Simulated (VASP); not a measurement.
Method: HSE06 screened hybrid, VASP's PBE PAW potentials (set 64) (plane waves; VASP 6.6.1).

Input for VASP

### KPOINTS
```
kpoints
0
gamma
1 1 1
0 0 0
```

### INCAR
```
! general
SYSTEM    =  Cd31Te31
PREC      =  Normal
ENCUT     =  400
LREAL     =  Auto
LASPH     =  T
ISYM      =  0

! electronic loop
EDIFF     =  1E-5
NELM      =  50
NELMIN    =  4
ALGO      =  Normal
LMAXMIX   =  4

! smearing
ISMEAR    =  0
SIGMA     =  0.05

! functional
GGA       =  PE
LHFCALC   =  T
AEXX      =  0.25
HFSCREEN  =  0.2
PRECFOCK  =  Fast

! spin
ISPIN     =  2
MAGMOM    =  62*0.0323
NUPDOWN   =  2

! ions
ISIF      =  0

! output
LWAVE     =  F
LCHARG    =  F
LORBIT    =  10
```

### POSCAR
```
Cd31Te31
1
   13.2498873591     0.0000000000     0.0000000000
    0.0000000000    13.2498873591     0.0000000000
    0.0000000000     0.0000000000    13.2498873591
Cd Te
31 31
Direct
  0.5018762411   0.0021624384   0.0025288794
  0.7490794608   0.2511690873   0.9940600175
  0.7489774671   0.9937614280   0.2512604066
  0.0011021139   0.9989114817   0.9988526235
  0.2511622417   0.2521918519   0.0011625022
  0.5002387435   0.4997294897   0.9937496270
  0.7478034465   0.7488076509   0.0010780991
  0.2512044629   0.0012967069   0.2523730285
  0.4716493637   0.2246889636   0.2245687169
  0.7753353545   0.5283682048   0.2246305715
  0.5001418222   0.9935939524   0.4996329228
  0.7754446563   0.2248538480   0.5282243421
  0.7480206763   0.0010093771   0.7487634394
  0.9975723593   0.4985256565   0.0019017431
  0.2504413291   0.7493071176   0.9992159850
  0.0064787664   0.2511180879   0.2513481709
  0.2523506447   0.5119862139   0.2591925487
  0.4878246557   0.7479373043   0.2593585802
  0.9977420276   0.0017754877   0.4988778799
  0.2522659740   0.2591014194   0.5118636093
  0.7404236752   0.7476440569   0.5123373484
  0.2506741382   0.9989038382   0.7492313817
  0.4883383939   0.2591890745   0.7478276366
  0.7406395593   0.5124878971   0.7476035284
  0.9985754614   0.7487466984   0.2524644299
  0.0062994494   0.4997092050   0.4996979878
  0.2545213748   0.7455228726   0.4917138468
  0.9985346631   0.2523226692   0.7486524805
  0.2544496528   0.4917367620   0.7456427380
  0.5090418962   0.7450168211   0.7450009414
  0.0013444631   0.7489763601   0.7490034397
  0.6304487920   0.1258452363   0.1260755999
  0.8743810211   0.3696880162   0.1261666069
  0.8743714969   0.1258809929   0.3698142433
  0.1253416865   0.1248689791   0.1249205529
  0.3729324708   0.3822714319   0.1265611510
  0.6176527662   0.6271576749   0.1266491871
  0.8751979575   0.8746067907   0.1248403087
  0.3730308019   0.1267258964   0.3823199606
  0.8731090604   0.6271687418   0.3826769165
  0.6179541526   0.1263045349   0.6268533372
  0.8732323836   0.3827010917   0.6271757188
  0.8751740053   0.1247965784   0.8745897795
  0.1239117269   0.6249223955   0.1259454254
  0.3748590064   0.8758585732   0.1258230190
  0.1287365824   0.3749258193   0.3750379737
  0.3862964154   0.6134555306   0.3881675072
  0.6251333272   0.8712710682   0.3750935216
  0.1240599969   0.1258035437   0.6250693693
  0.3862821393   0.3880154197   0.6136916522
  0.6115484678   0.6127296018   0.6128075148
  0.8742387502   0.8752524816   0.6251372274
  0.3749840991   0.1255181832   0.8759019642
  0.6254076219   0.3752579613   0.8715157253
  0.8743071103   0.6251523884   0.8754582572
  0.1238421228   0.8760845728   0.3755679900
  0.1278843466   0.6254032792   0.6252685062
  0.3745393923   0.8722391532   0.6254413623
  0.1236608922   0.3753408858   0.8761208569
  0.3744600356   0.6256467207   0.8724807559
  0.6246966657   0.8760797906   0.8760377046
  0.1250211715   0.8747296429   0.8746808516
```

POTCAR, in this order: Cd Te (PBE.64 set). Program: vasp_gam. Read from the step before: WAVECAR.

What VASP printed:

**OSZICAR**
```
       N       E                     dE             d eps       ncg     rms          rms(c)
DAV:   1    -0.182686450393E+03   -0.18269E+03   -0.37793E+01  1344   0.111E+01    0.515E+01
DAV:   2    -0.182954973144E+03   -0.26852E+00   -0.18813E+00  1428   0.343E+00    0.340E+01
DAV:   3    -0.182924958904E+03    0.30014E-01   -0.15445E-01  1554   0.986E-01    0.215E+01
DAV:   4    -0.182918823041E+03    0.61359E-02   -0.18059E-02  1443   0.295E-01    0.130E+01
DAV:   5    -0.182921309630E+03   -0.24866E-02   -0.10129E-02  1413   0.194E-01    0.787E+00
DAV:   6    -0.182921199403E+03    0.11023E-03   -0.78884E-03  1434   0.173E-01    0.474E+00
DAV:   7    -0.182920162257E+03    0.10371E-02   -0.43501E-03  1560   0.121E-01    0.285E+00
DAV:   8    -0.182919928778E+03    0.23348E-03   -0.14338E-03  1509   0.662E-02    0.172E+00
DAV:   9    -0.182919933046E+03   -0.42678E-05   -0.59954E-04  1404   0.331E-02    0.104E+00
DAV:  10    -0.182919938964E+03   -0.59175E-05   -0.24314E-04  1242   0.216E-02    0.626E-01
DAV:  11    -0.182919943291E+03   -0.43270E-05   -0.12275E-04  1161   0.156E-02    0.373E-01
DAV:  12    -0.182919951670E+03   -0.83793E-05   -0.38405E-05  1107   0.976E-03
   1 F= -.18291995E+03 E0= -.18291822E+03  d E =-.345787E-02  mag=     2.0000
```

### OUTCAR
```
------------------------ aborting loop because EDIFF is reached ----------------------------------------
  volume of cell :     2326.14
      direct lattice vectors                 reciprocal lattice vectors
    13.249887359  0.000000000  0.000000000     0.075472340  0.000000000  0.000000000
     0.000000000 13.249887359  0.000000000     0.000000000  0.075472340  0.000000000
     0.000000000  0.000000000 13.249887359     0.000000000  0.000000000  0.075472340
  FREE ENERGIE OF THE ION-ELECTRON SYSTEM (eV)
  ---------------------------------------------------
  free  energy   TOTEN  =      -182.9199516701 eV

  energy  without entropy=     -182.9164938017  energy(sigma->0) =     -182.91822274

  exchange ACFDT corr.  =         0.00000000  see jH, gK, PRB 81, 115126

 total charge

# of ion       s       p       d       tot
------------------------------------------
    1        0.432   0.273   9.571  10.276
    2        0.436   0.280   9.572  10.287
    3        0.437   0.280   9.571  10.288
    4        0.433   0.275   9.572  10.280
    5        0.431   0.274   9.571  10.276
    6        0.434   0.277   9.572  10.282
    7        0.431   0.274   9.571  10.276
    8        0.431   0.274   9.571  10.276
    9        0.475   0.256   9.567  10.297
   10        0.474   0.255   9.567  10.296
   11        0.434   0.277   9.572  10.282
   12        0.474   0.255   9.567  10.296
   13        0.431   0.274   9.571  10.277
   14        0.431   0.274   9.572  10.277
   15        0.431   0.271   9.572  10.275
   16        0.436   0.281   9.572  10.289
   17        0.437   0.276   9.570  10.283
   18        0.438   0.272   9.570  10.280
   19        0.431   0.274   9.571  10.277
   20        0.437   0.275   9.570  10.282
   21        0.438   0.274   9.570  10.283
   22        0.431   0.272   9.572  10.275
   23        0.437   0.271   9.570  10.279
   24        0.438   0.276   9.570  10.284
   25        0.431   0.274   9.571  10.276
   26        0.434   0.277   9.572  10.282
   27        0.432   0.271   9.571  10.273
   28        0.431   0.275   9.571  10.277
   29        0.431   0.271   9.570  10.272
   30        0.431   0.269   9.571  10.271
   31        0.431   0.273   9.572  10.276
   32        1.316   2.195   0.017   3.528
   33        1.316   2.197   0.017   3.530
   34        1.316   2.196   0.017   3.529
   35        1.314   2.195   0.016   3.525
   36        1.316   2.191   0.016   3.524
   37        1.316   2.191   0.016   3.524
   38        1.314   2.196   0.016   3.526
   39        1.316   2.192   0.016   3.524
   40        1.316   2.191   0.016   3.523
   41        1.316   2.192   0.016   3.524
   42        1.316   2.191   0.016   3.523
   43        1.314   2.196   0.016   3.526
   44        1.313   2.192   0.016   3.521
   45        1.314   2.188   0.016   3.518
   46        1.313   2.202   0.017   3.531
   47        1.332   2.141   0.017   3.490
   48        1.313   2.199   0.016   3.529
   49        1.314   2.189   0.016   3.519
   50        1.332   2.135   0.017   3.484
   51        1.331   2.150   0.017   3.498
   52        1.313   2.193   0.016   3.522
   53        1.315   2.186   0.016   3.517
   54        1.313   2.199   0.016   3.529
   55        1.313   2.194   0.016   3.523
   56        1.313   2.190   0.016   3.519
   57        1.314   2.192   0.015   3.522
   58        1.313   2.193   0.015   3.521
   59        1.314   2.189   0.016   3.518
   60        1.314   2.192   0.015   3.520
   61        1.312   2.193   0.016   3.521
   62        1.313   2.199   0.016   3.528
--------------------------------------------------
tot         54.359  76.288 297.194 427.841

 magnetization (x)

# of ion       s       p       d       tot
------------------------------------------
    1        0.007   0.001   0.002   0.010
    2        0.012   0.001   0.001   0.014
    3        0.012   0.002   0.001   0.015
    4        0.012   0.000   0.001   0.013
    5        0.009   0.000   0.001   0.011
    6        0.012   0.000   0.001   0.013
    7        0.010   0.000   0.000   0.010
    8        0.009   0.000   0.001   0.011
    9        0.011   0.000   0.001   0.012
   10        0.011   0.001   0.000   0.012
   11        0.012   0.000   0.001   0.013
   12        0.011   0.001   0.001   0.012
   13        0.010   0.000   0.001   0.011
   14        0.008  -0.000   0.001   0.009
   15        0.010   0.000   0.001   0.012
   16        0.012   0.000   0.001   0.013
   17        0.008   0.000   0.002   0.010
   18        0.007   0.005   0.003   0.015
   19        0.008   0.000   0.001   0.009
   20        0.007   0.001   0.003   0.012
   21        0.008   0.003   0.002   0.013
   22        0.010   0.000   0.001   0.012
   23        0.007   0.004   0.003   0.015
...
```
(Selected blocks of OUTCAR.)

This is a single-point run: the ions were held fixed, and the electronic loop converged. NUPDOWN = 2 forces a triplet. Its highest filled spin-up level (2.33 eV) lies above the lowest empty spin-down level (1.25 eV), which points to an excited spin state, so the energy should not be taken as the neutral defect's ground state. The supercell is sampled at Γ alone, which is coarse: total energies, pressure and levels can be off, energies of defects by several tenths of an eV.

The cell is a supercell with a defect, built from CdTe (zinc blende): vac_Cd-vac_Te. The cell's shape comes from a PBE relaxation.
